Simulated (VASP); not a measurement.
# Si6F in VASP: relaxation of the atoms with PBE

Aim: the relaxation of the atoms of Si6F with PBE.

Program: VASP 6.6.1. These are calculated values, not measurements. Logs are shortened: lines on timing, memory, paths and dates and some standing lists are left out, and cuts for length are marked.

### 1 Starting point

The cell holds a slab with vacuum, 14 atoms: a = 3.840 Å, b = 3.840 Å, c = 33.684 Å, α = 90.00°, β = 90.00°, γ = 120.00°.

### 2 Relaxation of the atoms, PBE

Input file INCAR:

```
PREC     = Accurate       # precision mode
ENCUT    = 400            # plane-wave cutoff, eV
EDIFF    = 1E-7           # SCF threshold, eV
ISMEAR   = 0              # smearing method
SIGMA    = 0.05           # smearing width, eV
LREAL    = F              # projectors in reciprocal space
LASPH    = T              # aspherical terms in the spheres
NELM     = 100            # most SCF steps
ALGO     = Normal         # electronic algorithm
ISIF     = 2              # what is computed and relaxed
LWAVE    = F              # write WAVECAR
LCHARG   = F              # write CHGCAR
GGA      = PE             # functional
IBRION   = 2              # ionic algorithm
NSW      = 60             # ionic steps
EDIFFG   = -0.005         # ionic threshold
```

Input file KPOINTS:

```
regular mesh
0
Gamma
  6 6 1
```

Input file POSCAR:

```
Si6F
1.0
    3.8400000000      0.0000000000      0.0000000000
   -1.9200000000      3.3255375505      0.0000000000
    0.0000000000      0.0000000000     33.6840000000
Si F
12 2
Direct
    0.0000000000      0.0000000000      0.2556109726
    0.3333333333      0.6666666667      0.2788861180
    0.3333333333      0.6666666667      0.3487115544
    0.6666666667      0.3333333333      0.3719866999
    0.6666666667      0.3333333333      0.4418121363
    0.0000000000      0.0000000000      0.4650872818
    0.0000000000      0.0000000000      0.5349127182
    0.3333333333      0.6666666667      0.5581878637
    0.3333333333      0.6666666667      0.6280133001
    0.6666666667      0.3333333333      0.6512884456
    0.6666666667      0.3333333333      0.7211138820
    0.0000000000      0.0000000000      0.7443890274
    0.0000000000      0.0000000000      0.7921862012
    0.0000000000      0.0000000000      0.2078137988
```

Potentials or basis: VASP PAW PBE potentials, release 64 (Si, F).

Launch:

```bash
cat potpaw_PBE.64/Si/POTCAR potpaw_PBE.64/F/POTCAR > POTCAR
mpirun -np 1 vasp_std > vasp.out
```

OUTCAR:

```text
PREC = Accurate
   ENCUT = 400
   EDIFF = 1E-7
   ISMEAR = 0
   LREAL = F
   LASPH = T
   NELM = 100
   ISIF = 2
   GGA = PE
   IBRION = 2
   NSW = 60
   EDIFFG = -0.005

 ion  position               nearest neighbor table
   1  0.000  0.000  0.256-  14 1.61   2 2.35   2 2.35   2 2.35
   2  0.333  0.667  0.279-   1 2.35   1 2.35   1 2.35   3 2.35
   3  0.333  0.667  0.349-   4 2.35   4 2.35   4 2.35   2 2.35
   4  0.667  0.333  0.372-   3 2.35   3 2.35   3 2.35   5 2.35
   5  0.667  0.333  0.442-   6 2.35   6 2.35   6 2.35   4 2.35
   6  0.000  0.000  0.465-   5 2.35   5 2.35   5 2.35   7 2.35
   7  0.000  0.000  0.535-   8 2.35   8 2.35   8 2.35   6 2.35
   8  0.333  0.667  0.558-   7 2.35   7 2.35   7 2.35   9 2.35
   9  0.333  0.667  0.628-  10 2.35  10 2.35  10 2.35   8 2.35
  10  0.667  0.333  0.651-   9 2.35   9 2.35   9 2.35  11 2.35
  11  0.667  0.333  0.721-  12 2.35  12 2.35  12 2.35  10 2.35
  12  0.000  0.000  0.744-  13 1.61  11 2.35  11 2.35  11 2.35
  13  0.000  0.000  0.792-  12 1.61
  14  0.000  0.000  0.208-   1 1.61

  LATTYP: Found a hexagonal cell.
 ALAT       =     3.8400000000
 C/A-ratio  =     8.7718750000

  Lattice vectors:

 A1 = (   3.8400000000,   0.0000000000,   0.0000000000)
 A2 = (  -1.9200000000,   3.3255375505,   0.0000000000)
 A3 = (   0.0000000000,   0.0000000000,  33.6840000000)

Analysis of symmetry for initial positions (statically):
=====================================================================
 Subroutine PRICEL returns:
 Original cell was already a primitive cell.

 Routine SETGRP: Setting up the symmetry group for a
 hexagonal supercell.

 Subroutine GETGRP returns: Found 12 space group operations
 (whereof 12 operations were pure point group operations)
 out of a pool of 24 trial point group operations.

The static configuration has the point symmetry D_3d.

Analysis of symmetry for dynamics (positions and initial velocities):
=====================================================================
 Subroutine PRICEL returns:
 Original cell was already a primitive cell.

 Routine SETGRP: Setting up the symmetry group for a
 hexagonal supercell.

 Subroutine GETGRP returns: Found 12 space group operations
 (whereof 12 operations were pure point group operations)
 out of a pool of 24 trial point group operations.

The dynamic configuration has the point symmetry D_3d.

 Subroutine INISYM returns: Found 12 space group operations
 (whereof 12 operations are pure point group operations),
 and found     1 'primitive' translations

----------------------------------------------------------------------------------------

                                     Primitive cell

  volume of cell :     430.1468

  direct lattice vectors                    reciprocal lattice vectors
     3.840000000  0.000000000  0.000000000     0.260416667  0.150351633  0.000000000
    -1.920000000  3.325537550  0.000000000     0.000000000  0.300703265  0.000000000
     0.000000000  0.000000000 33.684000000     0.000000000  0.000000000  0.029687686

  length of vectors
     3.840000000  3.840000000 33.684000000     0.300703265  0.300703265  0.029687686

  position of ions in fractional coordinates (direct lattice)
     0.000000000  0.000000000  0.255610973
     0.333333333  0.666666667  0.278886118
     0.333333333  0.666666667  0.348711554
     0.666666667  0.333333333  0.371986700
     0.666666667  0.333333333  0.441812136
     0.000000000  0.000000000  0.465087282
     0.000000000  0.000000000  0.534912718
     0.333333333  0.666666667  0.558187864
     0.333333333  0.666666667  0.628013300
     0.666666667  0.333333333  0.651288446
     0.666666667  0.333333333  0.721113882
     0.000000000  0.000000000  0.744389027
     0.000000000  0.000000000  0.792186201
     0.000000000  0.000000000  0.207813799

  ion indices of the primitive-cell ions
   primitive index   ion index
                 1           1
                 2           2
                 3           3
                 4           4
                 5           5
                 6           6
                 7           7
                 8           8
                 9           9
                10          10
                11          11
                12          12
                13          13
                14          14

----------------------------------------------------------------------------------------

 KPOINTS: regular mesh

Automatic generation of k-mesh.
 Grid dimensions read from file:
 generate k-points for:    6    6    1

 Generating k-lattice:

  Cartesian coordinates                     Fractional coordinates (reciprocal lattice)
     0.043402778  0.025058605  0.000000000     0.166666667  0.000000000  0.000000000
     0.000000000  0.050117211  0.000000000     0.000000000  0.166666667  0.000000000
     0.000000000  0.000000000  0.029687686     0.000000000  0.000000000  1.000000000

  Length of vectors
     0.050117211  0.050117211  0.029687686

  Shift w.r.t. Gamma in fractional coordinates (k-lattice)
     0.000000000  0.000000000  0.000000000

 Subroutine IBZKPT returns following result:
 ===========================================

 Found      7 irreducible k-points:

 Following reciprocal coordinates:
            Coordinates               Weight
  0.000000  0.000000  0.000000      1.000000
  0.166667 -0.000000  0.000000      6.000000
  0.333333 -0.000000  0.000000      6.000000
  0.500000  0.000000  0.000000      3.000000
  0.166667  0.166667  0.000000      6.000000
  0.333333  0.166667  0.000000     12.000000
  0.333333  0.333333  0.000000      2.000000
   k-points           NKPTS =      7   k-points in BZ     NKDIM =      7   number of bands    NBANDS=     39
   number of dos      NEDOS =    301   number of ions     NIONS =     14
   total plane-waves  NPLWV = 175616
   dimension x,y,z NGX =    28 NGY =   28 NGZ =  224
   dimension x,y,z NGXF=    56 NGYF=   56 NGZF=  448
   ions per type =              12   2
   NGX,Y,Z   is equivalent  to a cutoff of  12.12, 12.12, 11.06 a.u.
   NGXF,Y,Z  is equivalent  to a cutoff of  24.24, 24.24, 22.11 a.u.
 SYSTEM =  unknown system
   PREC   = accura    normal or accurate (medium, high low for compatibility)
   ISTART =      0    job   : 0-new  1-cont  2-samecut
   ICHARG =      2    charge: 1-file 2-atom 10-const
   ISPIN  =      1    spin polarized calculation?
   LNONCOLLINEAR =      F non collinear calculations
   LSORBIT =      F    spin-orbit coupling
   LASPH  =      T    aspherical Exc in radial PAW
   ENCUT  =  400.0 eV  29.40 Ry    5.42 a.u.   6.26  6.26 54.93*2*pi/ulx,y,z
   NELM   =    100;   NELMIN=  2; NELMDL= -5     # of ELM steps
   EDIFF  = 0.1E-06   stopping-criterion for ELM
   LREAL  =      F    real-space projection
   EDIFFG = -.5E-02   stopping-criterion for IOM
   NSW    =     60    number of steps for IOM
   IBRION =      2    ionic relax: 0-MD 1-quasi-New 2-CG
   NFREE  =      1    steps in history (QN), initial steepest desc. (CG)
   ISIF   =      2    stress and relaxation
   ISYM   =      2    0-nonsym 1-usesym 2-fastsym
   POTIM  = 0.5000    time-step for ionic-motion
   TEBEG  =    0.0;   TEEND  =   0.0 temperature during run
   PSTRESS=    0.0 pullay stress
   NELECT =      62.0000    total number of electrons
   NUPDOWN=      -1.0000    fix difference up-down
   EMIN   =  10.00;   EMAX   =-10.00  energy-range for DOS
   EFERMI =   0.00;   METHOD = LEGACY
   ISMEAR =     0;   SIGMA  =   0.05  broadening in eV -4-tet -1-fermi 0-gaus
   EFERMI_NEDOS =   21; number of points for ismear=-14 and -15
   IALGO  =     38    algorithm
   IMIX   =      4    mixing-type and parameters
     AMIX     =   0.40;   BMIX     =  1.00
     AMIX_MAG =   1.60;   BMIX_MAG =  1.00
  volume/ion in A,a.u.               =      30.72       207.34
  Fermi-wavevector in a.u.,A,eV,Ry     =   0.858354  1.622054 10.024388  0.736772
  Thomas-Fermi vector in A             =   1.975546
   LORBIT       =      0    0 simple, 1 ext, 2 COOP (PROOUT), +10 PAW based schemes
   GGA     = PE    functional components
   LHFCALC =     F    Hartree Fock is set to
   AEXX    =    0.0000 exact exchange contribution
   IVDW    =     0    specifies the selected vdW correction
   LEPSILON=     F    determine dielectric tensor
   LRPA    =     F    only Hartree local field effects (RPA)
 conjugate gradient relaxation of ions
 non-spin polarized calculation
 Gauss-broadening in eV      SIGMA  =   0.05
  energy-cutoff  :      400.00
  volume of cell :      430.15
 maximum number of plane-waves:      7873
 NGX is ok and might be reduce to    28
   NGX = 13   NGY = 13   NGZ =109

--------------------------------------- Ionic step        1  -------------------------------------------

 number of electron      62.0000017 magnetization

 Free energy of the ion-electron system (eV)
  ---------------------------------------------------
  ext. energy  EPLUGINS =         0.00000000
  ---------------------------------------------------
  free energy    TOTEN  =       -75.53768635 eV

  energy without entropy =      -75.53768635  energy(sigma->0) =      -75.53768635

------------------------ aborting loop because EDIFF is reached ----------------------------------------

  FORCE on cell =-STRESS in cart. coord.  units (eV):
  Direction    XX          YY          ZZ          XY          YZ          ZX
  --------------------------------------------------------------------------------------
  -------------------------------------------------------------------------------------
  Total        1.1007802      1.1007802      1.1979739     -0.0000000      0.0000000      0.0000000
  in kB        4.1001000      4.1001000      4.4621195     -0.0000000      0.0000000      0.0000000
  external PRESSURE =       4.2207732 kB  Pullay stress =       0.0000000 kB
[... 125 lines left out ...]
  FREE ENERGIE OF THE ION-ELECTRON SYSTEM (eV)
  ---------------------------------------------------
  free  energy   TOTEN  =       -75.5476670194 eV

  energy  without entropy=      -75.5476670194  energy(sigma->0) =      -75.54766702

[... ionic steps 4 to 23 ...]

--------------------------------------- Ionic step       24  -------------------------------------------

 number of electron      62.0000009 magnetization

------------------------ aborting loop because EDIFF is reached ----------------------------------------

  FORCE on cell =-STRESS in cart. coord.  units (eV):
  Direction    XX          YY          ZZ          XY          YZ          ZX
  --------------------------------------------------------------------------------------
  -------------------------------------------------------------------------------------
  Total        0.9712004      0.9712004     -2.0984063      0.0000000     -0.0000000     -0.0000000
  in kB        3.6174512      3.6174512     -7.8159798      0.0000000     -0.0000000     -0.0000000
  external PRESSURE =      -0.1936924 kB  Pullay stress =       0.0000000 kB
[... 81 lines left out ...]
  energy  without entropy=      -75.5551602467  energy(sigma->0) =      -75.55516025

--------------------------------------- Ionic step       26  -------------------------------------------

 number of electron      62.0000009 magnetization

 Free energy of the ion-electron system (eV)
  ---------------------------------------------------
  ext. energy  EPLUGINS =         0.00000000
  ---------------------------------------------------
  free energy    TOTEN  =       -75.55516276 eV

  energy without entropy =      -75.55516276  energy(sigma->0) =      -75.55516276

 E-fermi :   0.8773     XC(G=0):  -6.0544

 val. band max:        0.6543769816   @ k =   0.0000   0.0000   0.0000
 cond. band min:       1.4287395342   @ k =   0.5000   0.0000   0.0000
 fundamental gap:      0.7743625526
 Fermi energy:         0.8773194586

 k-point     1 :       0.0000    0.0000    0.0000
  band No.  band energies     occupation
      1     -23.7585      2.00000
      2     -23.7575      2.00000
      3     -11.2184      2.00000
      4     -10.9743      2.00000
      5     -10.5855      2.00000
      6     -10.0939      2.00000
[... 324 lines left out ...]
  FREE ENERGIE OF THE ION-ELECTRON SYSTEM (eV)
  ---------------------------------------------------
  free  energy   TOTEN  =       -75.5551627560 eV

  energy  without entropy=      -75.5551627560  energy(sigma->0) =      -75.55516276

 reached required accuracy - stopping structural energy minimisation
```

Wall time 18 min (1 thread of Intel Xeon 6975P-C (Granite Rapids), shared host); peak memory 0.46 GiB.

What came out:

```
Free energy               : -75.5552 eV
Energy gained by relaxing : 1.2 meV/atom
Ionic steps               : 26
Band gap on the k mesh    : 0.77 eV, indirect (least direct gap 1.53 eV)
```

Forces on the atoms (eV/Å):
```
Si   0.000  0.000  0.000
Si   0.000  0.000 -0.001
Si   0.000  0.000  0.000
Si   0.000  0.000  0.002
Si   0.000  0.000  0.001
Si   0.000  0.000 -0.003
Si   0.000  0.000  0.003
Si   0.000  0.000 -0.001
Si   0.000  0.000 -0.002
Si   0.000  0.000  0.000
Si   0.000  0.000  0.001
Si   0.000  0.000  0.000
F    0.000  0.000  0.001
F    0.000  0.000 -0.001
```

Step by step:
```
step  energy change (eV)  largest force (eV/Å)  pressure (GPa)
   1              0.0000                0.5859            0.42
   2              0.0263                1.0743           -0.04
   3             -0.0100                0.1383            0.25
   4             -0.0112                0.0518            0.27
   5             -0.0114                0.0707            0.28
   6             -0.0119                0.0371            0.28
   7             -0.0124                0.0577            0.27
   8             -0.0128                0.0442            0.26
   9             -0.0136                0.0904            0.22
  10             -0.0138                0.1895            0.14
  11             -0.0140                0.1517            0.17
  12             -0.0142                0.1384            0.17
  13             -0.0147                0.0980            0.17
  14             -0.0153                0.0800            0.16
  15             -0.0153                0.0904            0.15
  16             -0.0157                0.0798            0.14
  17             -0.0166                0.0478            0.09
  18             -0.0166                0.0937            0.00
  19             -0.0168                0.0465            0.04
  20             -0.0170                0.0377            0.04
  21             -0.0172                0.0424            0.02
  22             -0.0173                0.0270            0.00
  23             -0.0174                0.0395           -0.02
  24             -0.0175                0.0102           -0.02
  25             -0.0175                0.0068           -0.02
  26             -0.0175                0.0027           -0.02
```

Final structure:
```
Si F
1.0
     3.84000    0.00000    0.00000
    -1.92000    3.32554    0.00000
     0.00000    0.00000   33.68400
Si F
12 2
Direct
  0.00000 0.00000 0.25434
  0.33333 0.66667 0.27706
  0.33333 0.66667 0.34735
  0.66667 0.33333 0.37101
  0.66667 0.33333 0.44122
  0.00000 0.00000 0.46489
  0.00000 0.00000 0.53511
  0.33333 0.66667 0.55878
  0.33333 0.66667 0.62899
  0.66667 0.33333 0.65265
  0.66667 0.33333 0.72294
  0.00000 0.00000 0.74566
  0.00000 0.00000 0.79393
  0.00000 0.00000 0.20607
```

Caveat: the cutoff is under 1.25 times the usual one of these potentials, so pressure, stress and relaxed cells hold a basis-set (Pulay) error.
